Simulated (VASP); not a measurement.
# Si2Ni: structure and properties in VASP, part 3 of 8

What structure and properties does optB86b-vdW + U give Si2Ni, and how near are they to the measured ones? The start is a cell from a database of measured crystal structures.

VASP 6.6.1, plane waves and PAW; the level of theory is named at each step.

Still holding for the runs below: The k-mesh is coarse for a metal. A U on the itinerant d states of such a compound is hard to justify; it moves the bands at the Fermi level.

So far. Step 2 (Magnetic order: ferromagnetic): The moments fall under 0.1 μB, and the mesh shows no gap. Step 3 (Magnetic order: antiferromagnetic, q = (0, 0, 1/2)): The energy lies -1.3 meV an atom from the first pattern, a difference of sampling, since both runs hold the same state. The moments fall under 0.1 μB, and the mesh shows no gap.

## 4. Magnetic order: antiferromagnetic, q = (1/2, 1/2, 0)

Level of this step: optB86b-vdW, DFT+U (Ni d 5 eV), spin-polarised from an antiferromagnetic start; plane waves and PAW (Si, Ni) (VASP).

Next, a pattern with opposite moments, which needs a doubled cell; q is given in the reciprocal vectors of the primitive cell.

INCAR

```
SYSTEM = Si2Ni
PREC = Accurate
ENCUT = 400
EDIFF = 1E-06
NELM = 100
ISMEAR = 0
SIGMA = 0.05
LREAL = .FALSE.
ALGO = Normal
GGA = MK
AGGAC = 0
LUSE_VDW = .TRUE.
PARAM1 = 0.1234
PARAM2 = 1
LASPH = .TRUE.
NBANDS = 27
ISPIN = 2
MAGMOM = 0 0 0 0 1 -1
LDAU = .TRUE.
LDAUTYPE = 2
LDAUL = -1 2
LDAUU = 0 5
LDAUJ = 0 0
LDAUPRINT = 1
LMAXMIX = 4
LORBIT = 11
LWAVE = .FALSE.
LCHARG = .FALSE.
KPAR = 8
ISIF = 2
```

POSCAR

```
Si2Ni
1.0
    2.7030000000      2.7030000000      0.0000000000
   -2.7030000000      2.7030000000      0.0000000000
    0.0000000000      0.0000000000      5.4060000000
Si Ni
4 2
Direct
    0.5000000000      0.0000000000      0.2500000000
    0.0000000000      0.5000000000      0.7500000000
    0.5000000000      0.0000000000      0.7500000000
    0.0000000000      0.5000000000      0.2500000000
    0.0000000000      0.0000000000      0.0000000000
    0.5000000000      0.5000000000      0.5000000000
```

KPOINTS

```
Automatic mesh
0
Gamma
6 6 4
0 0 0
```

The projector-augmented-wave data sets are Si and Ni (PBE family, release 64).

Run with:

```bash
> mpirun -np 8 vasp_std
```

The log of the run:

```text
[... set-up lines as in an earlier step ...]
 entering main loop
       N       E                     dE             d eps       ncg     rms          rms(c)
DAV:   1     0.190506761300E+03    0.19051E+03   -0.13020E+04  3248   0.114E+03
DAV:   2    -0.689807011531E+01   -0.19740E+03   -0.18767E+03  3278   0.263E+02
DAV:   3    -0.200684209258E+02   -0.13170E+02   -0.12883E+02  3934   0.833E+01
DAV:   4    -0.203679782212E+02   -0.29956E+00   -0.29800E+00  3899   0.116E+01
DAV:   5    -0.203753500098E+02   -0.73718E-02   -0.73682E-02  4154   0.189E+00    0.180E+01
DAV:   6    -0.225780973204E+02   -0.22027E+01   -0.29812E+01  3597   0.996E+01    0.167E+01
DAV:   7    -0.191827930347E+02    0.33953E+01   -0.10699E+01  3961   0.714E+01    0.509E+00
DAV:   8    -0.192214943683E+02   -0.38701E-01   -0.12652E+00  4859   0.103E+01    0.309E+00
DAV:   9    -0.191462876207E+02    0.75207E-01   -0.24321E-01  3759   0.874E+00    0.706E-01
DAV:  10    -0.191507396551E+02   -0.44520E-02   -0.25762E-02  4893   0.251E+00    0.351E-01
DAV:  11    -0.191512565948E+02   -0.51694E-03   -0.36199E-03  4904   0.856E-01    0.173E-01
DAV:  12    -0.191515462732E+02   -0.28968E-03   -0.93649E-04  4627   0.696E-01    0.878E-02
DAV:  13    -0.191516377846E+02   -0.91511E-04   -0.15865E-04  3947   0.190E-01    0.299E-02
DAV:  14    -0.191516484637E+02   -0.10679E-04   -0.19728E-05  3795   0.563E-02    0.853E-03
DAV:  15    -0.191516493979E+02   -0.93426E-06   -0.19377E-06  3152   0.193E-02
   1 F= -.19151649E+02 E0= -.19150692E+02  d E =-.191520E-02  mag=    -0.0000
```

The job ended after 36 s (8 MPI ranks of Intel Xeon Platinum 8488C (Sapphire Rapids), shared host; peak memory 3.4 GiB; 4.7 min of CPU time).

Parts of OUTCAR (step 4):

```text
  LATTYP: Found a simple tetragonal cell.
 ALAT       =     3.8226192591
 C/A-ratio  =     1.4142135624

 Subroutine GETGRP returns: Found 16 space group operations
 (whereof 16 operations were pure point group operations)

The static configuration has the point symmetry D_4h.

 Found     30 irreducible k-points:

   k-points           NKPTS =     30   k-points in BZ     NKDIM =     30   number of bands    NBANDS=     27

   dimension x,y,z NGX =    28 NGY =   28 NGZ =   36
   dimension x,y,z NGXF=    56 NGYF=   56 NGZF=   72

   ENCUT  =  400.0 eV  29.40 Ry    5.42 a.u.   6.23  6.23  8.82*2*pi/ulx,y,z

   NELECT =      36.0000    total number of electrons

atom =   5  type =  2  l = 2

 onsite density matrix

spin component  1

  0.8664  0.0000  0.0000 -0.0000  0.0000
  0.0000  0.8519  0.0000  0.0000  0.0000
  0.0000  0.0000  0.9105  0.0000 -0.0000
 -0.0000  0.0000  0.0000  0.8519 -0.0000
  0.0000  0.0000 -0.0000 -0.0000  0.9075

spin component  2

 occupancies and eigenvectors

  o =  0.8519  v =  0.0000  0.0000  0.0000  0.0000  0.0000  0.0000 -0.9532 -0.0000 -0.3023 -0.0000      0.0000  0.0000  0.0000  0.0000  0.0000  0.0000  0.0000  0.0000  0.0000  0.0000
  o =  0.8519  v =  0.0000  0.0000  0.0000  0.0000  0.0000  0.0000  0.3023  0.0000 -0.9532 -0.0000      0.0000  0.0000  0.0000  0.0000  0.0000  0.0000  0.0000  0.0000  0.0000  0.0000
  o =  0.8519  v =  0.0000  0.7752 -0.0000 -0.6318 -0.0000  0.0000  0.0000  0.0000  0.0000  0.0000      0.0000  0.0000  0.0000  0.0000  0.0000  0.0000  0.0000  0.0000  0.0000  0.0000
  o =  0.8519  v =  0.0000 -0.6318 -0.0000 -0.7752  0.0000  0.0000  0.0000  0.0000  0.0000  0.0000      0.0000  0.0000  0.0000  0.0000  0.0000  0.0000  0.0000  0.0000  0.0000  0.0000
  o =  0.8664  v =  0.0000  0.0000  0.0000  0.0000  0.0000  1.0000  0.0000  0.0000  0.0000  0.0000      0.0000  0.0000  0.0000  0.0000  0.0000  0.0000  0.0000  0.0000  0.0000  0.0000
  o =  0.8664  v =  1.0000  0.0000  0.0000  0.0000  0.0000  0.0000  0.0000  0.0000  0.0000  0.0000      0.0000  0.0000  0.0000  0.0000  0.0000  0.0000  0.0000  0.0000  0.0000  0.0000
  o =  0.9075  v =  0.0000  0.0000  0.0000  0.0000  0.0000  0.0000  0.0000 -0.0000  0.0000 -1.0000      0.0000  0.0000  0.0000  0.0000  0.0000  0.0000  0.0000  0.0000  0.0000  0.0000
  o =  0.9075  v =  0.0000 -0.0000 -0.0000 -0.0000 -1.0000  0.0000  0.0000  0.0000  0.0000  0.0000      0.0000  0.0000  0.0000  0.0000  0.0000  0.0000  0.0000  0.0000  0.0000  0.0000
  o =  0.9105  v =  0.0000  0.0000  0.0000  0.0000  0.0000  0.0000 -0.0000  1.0000  0.0000 -0.0000      0.0000  0.0000  0.0000  0.0000  0.0000  0.0000  0.0000  0.0000  0.0000  0.0000
  o =  0.9105  v =  0.0000  0.0000  1.0000 -0.0000 -0.0000  0.0000  0.0000  0.0000  0.0000  0.0000      0.0000  0.0000  0.0000  0.0000  0.0000  0.0000  0.0000  0.0000  0.0000  0.0000

atom =   6  type =  2  l = 2

 onsite density matrix

spin component  1

  0.8664  0.0000  0.0000 -0.0000  0.0000
  0.0000  0.8519 -0.0000 -0.0000  0.0000
  0.0000 -0.0000  0.9105  0.0000 -0.0000
 -0.0000 -0.0000  0.0000  0.8519 -0.0000
  0.0000  0.0000 -0.0000 -0.0000  0.9075

spin component  2

 occupancies and eigenvectors

  o =  0.8519  v =  0.0000 -0.0200 -0.0000 -0.9998 -0.0000  0.0000  0.0000  0.0000  0.0000  0.0000      0.0000  0.0000  0.0000  0.0000  0.0000  0.0000  0.0000  0.0000  0.0000  0.0000
  o =  0.8519  v =  0.0000 -0.9998  0.0000  0.0200  0.0000  0.0000  0.0000  0.0000  0.0000  0.0000      0.0000  0.0000  0.0000  0.0000  0.0000  0.0000  0.0000  0.0000  0.0000  0.0000
  o =  0.8519  v =  0.0000  0.0000  0.0000  0.0000  0.0000  0.0000  0.3698 -0.0000 -0.9291 -0.0000      0.0000  0.0000  0.0000  0.0000  0.0000  0.0000  0.0000  0.0000  0.0000  0.0000
  o =  0.8519  v =  0.0000  0.0000  0.0000  0.0000  0.0000  0.0000 -0.9291  0.0000 -0.3698 -0.0000      0.0000  0.0000  0.0000  0.0000  0.0000  0.0000  0.0000  0.0000  0.0000  0.0000
  o =  0.8664  v =  1.0000  0.0000  0.0000  0.0000  0.0000  0.0000  0.0000  0.0000  0.0000  0.0000      0.0000  0.0000  0.0000  0.0000  0.0000  0.0000  0.0000  0.0000  0.0000  0.0000
  o =  0.8664  v =  0.0000  0.0000  0.0000  0.0000  0.0000  1.0000  0.0000  0.0000  0.0000  0.0000      0.0000  0.0000  0.0000  0.0000  0.0000  0.0000  0.0000  0.0000  0.0000  0.0000
  o =  0.9075  v =  0.0000  0.0000  0.0000 -0.0000  1.0000  0.0000  0.0000  0.0000  0.0000  0.0000      0.0000  0.0000  0.0000  0.0000  0.0000  0.0000  0.0000  0.0000  0.0000  0.0000
  o =  0.9075  v =  0.0000  0.0000  0.0000  0.0000  0.0000  0.0000  0.0000  0.0000 -0.0000  1.0000      0.0000  0.0000  0.0000  0.0000  0.0000  0.0000  0.0000  0.0000  0.0000  0.0000
  o =  0.9105  v =  0.0000 -0.0000 -1.0000  0.0000  0.0000  0.0000  0.0000  0.0000  0.0000  0.0000      0.0000  0.0000  0.0000  0.0000  0.0000  0.0000  0.0000  0.0000  0.0000  0.0000
  o =  0.9105  v =  0.0000  0.0000  0.0000  0.0000  0.0000  0.0000 -0.0000 -1.0000  0.0000  0.0000      0.0000  0.0000  0.0000  0.0000  0.0000  0.0000  0.0000  0.0000  0.0000  0.0000

 E-fermi :  10.1429

 spin component 1
 k-point     1 :       0.0000    0.0000    0.0000
  band No.  band energies     occupation
    ...
     13       6.0811      1.00000
     14       6.2805      1.00000
     15       6.3353      1.00000
     16       9.4704      1.00000
     17       9.9685      1.00000
     18      11.5931      0.00000
     19      11.7511      0.00000
     20      11.7629      0.00000
     21      11.7629      0.00000
     22      12.8059      0.00000
    ...

 k-point     2 :       0.1667    0.0000    0.0000
  band No.  band energies     occupation
    ...
     14       6.6946      1.00000
     15       6.8059      1.00000
     16       9.3534      1.00000
     17       9.9343      1.00000
     18       9.9386      1.00000
     19      11.3029      0.00000
     20      11.8643      0.00000
     21      12.3792      0.00000
     22      12.6522      0.00000
     23      13.6487      0.00000
    ...

 k-point     3 :       0.3333    0.0000    0.0000
  band No.  band energies     occupation
    ...
     13       6.4939      1.00000
     14       6.6310      1.00000
     15       7.7416      1.00000
     16       7.7698      1.00000
     17       8.0489      1.00000
     18      10.4531      0.00000
     19      10.6735      0.00000
     20      12.2073      0.00000
     21      12.2670      0.00000
     22      12.3050      0.00000
    ...

 k-point     4 :       0.5000    0.0000    0.0000
  band No.  band energies     occupation
    ...
     14       6.3869      1.00000
     15       7.0888      1.00000
     16       7.0889      1.00000
     17       9.0350      1.00000
     18       9.0350      1.00000
     19      11.1411      0.00000
     20      11.1411      0.00000
     21      12.9010      0.00000
     22      12.9010      0.00000
     23      13.8551      0.00000
    ...

Total vdW correction in eV:      5.2105633

  Total       -1.2979760     -1.2979760     -2.0527511      0.0000000     -0.0000000     -0.0000000
  in kB      -26.3256515    -26.3256515    -41.6340586      0.0000000     -0.0000000     -0.0000000
  external PRESSURE =     -31.4284538 kB  Pullay stress =       0.0000000 kB

  energy-cutoff  :      400.00
  volume of cell :       78.99
      direct lattice vectors                 reciprocal lattice vectors
     2.703000000  2.703000000  0.000000000     0.184979652  0.184979652  0.000000000
    -2.703000000  2.703000000  0.000000000    -0.184979652  0.184979652  0.000000000
     0.000000000  0.000000000  5.406000000     0.000000000  0.000000000  0.184979652

 POSITION                                       TOTAL-FORCE (eV/Angst)
 -----------------------------------------------------------------------------------
      1.35150      1.35150      1.35150         0.000000      0.000000      0.000000
     -1.35150      1.35150      4.05450         0.000000      0.000000      0.000000
      1.35150      1.35150      4.05450        -0.000000     -0.000000      0.000000
     -1.35150      1.35150      1.35150        -0.000000     -0.000000      0.000000
      0.00000      0.00000      0.00000        -0.000000      0.000000      0.000000
      0.00000      2.70300      2.70300         0.000000     -0.000000     -0.000000
 -----------------------------------------------------------------------------------
    total drift:                               -0.000000      0.000000      0.000000

  FREE ENERGIE OF THE ION-ELECTRON SYSTEM (eV)
  ---------------------------------------------------
  free  energy   TOTEN  =       -19.1516493979 eV

  energy  without entropy=      -19.1497341973  energy(sigma->0) =      -19.15069180

Total vdW correction in eV:      5.2105738

 total charge
# of ion       s       p       d       tot
------------------------------------------
    1        0.745   0.834   0.000   1.580
    2        0.745   0.834   0.000   1.580
    3        0.745   0.834   0.000   1.580
    4        0.745   0.834   0.000   1.580
    5        0.534   0.753   8.736  10.024
    6        0.534   0.753   8.736  10.024
--------------------------------------------------
tot          4.050   4.843  17.473  26.367

 magnetization (x)
# of ion       s       p       d       tot
------------------------------------------
    1        0.000   0.000   0.000   0.000
    2        0.000   0.000   0.000   0.000
    3        0.000   0.000   0.000   0.000
    4        0.000   0.000   0.000   0.000
    5       -0.000   0.000   0.000   0.000
    6        0.000  -0.000  -0.000  -0.000
--------------------------------------------------
tot          0.000   0.000   0.000   0.000

[... 6 further parts left out ...]
```

At this level the cell is under a tension of 3.1 GPa, so at these settings it is away from equilibrium.

This step gave:

```yaml
scf_cycles: 15
irreducible_k_points: 30
symmetry_operations: 16
free_energy_toten: -19.15 eV
energy_at_zero_smearing: -19.15 eV
fermi_energy: 10.14 eV
pressure: -3.143 GPa
```

The energy lies +1.2 meV an atom from the first pattern, a difference of sampling, since both runs hold the same state. The moments fall under 0.1 μB, and the mesh shows no gap.

## 5. The orders side by side

This step: collinear orders at optB86b-vdW, DFT+U (Ni d 5 eV); plane waves and PAW (VASP 6.6.1).

No new run; the numbers come from the runs before.

Patterns, by row:

```tsv
start	atoms	energy less that of the first (meV/atom)	largest site moment (μB)	end state
ferromagnetic	3	0	0.01	non-magnetic
antiferromagnetic, q = (0, 0, 1/2)	6	-1.3	0	non-magnetic
antiferromagnetic, q = (1/2, 1/2, 0)	6	1.2	0	non-magnetic
```

All patterns lost their moments. Runs that ended non-magnetic differ by up to 2.4 meV an atom among themselves, which is the error from the unlike meshes of the cells. The session goes on with moments started at or near zero.

[end of part 3 of 8]

[Lines on the potential files, build, host, timing and source positions are cut from VASP's logs without a mark.]

[Logs are printed without paths, hosts, clocks, repeated set-up lines and the standing remarks that a program may print on its own settings, such as how far it seeks lower states.]

[Hosts, paths, dates, database ids (printed as entryN), source tags and the programs' standing remarks are cut or masked in the printed files.]

[A measured line is paired with the nearest computed mode of its activity, which favours agreement.]

[In band tables of VASP the shares of atoms and orbitals are scaled to a sum of 1 inside the atoms' spheres.]
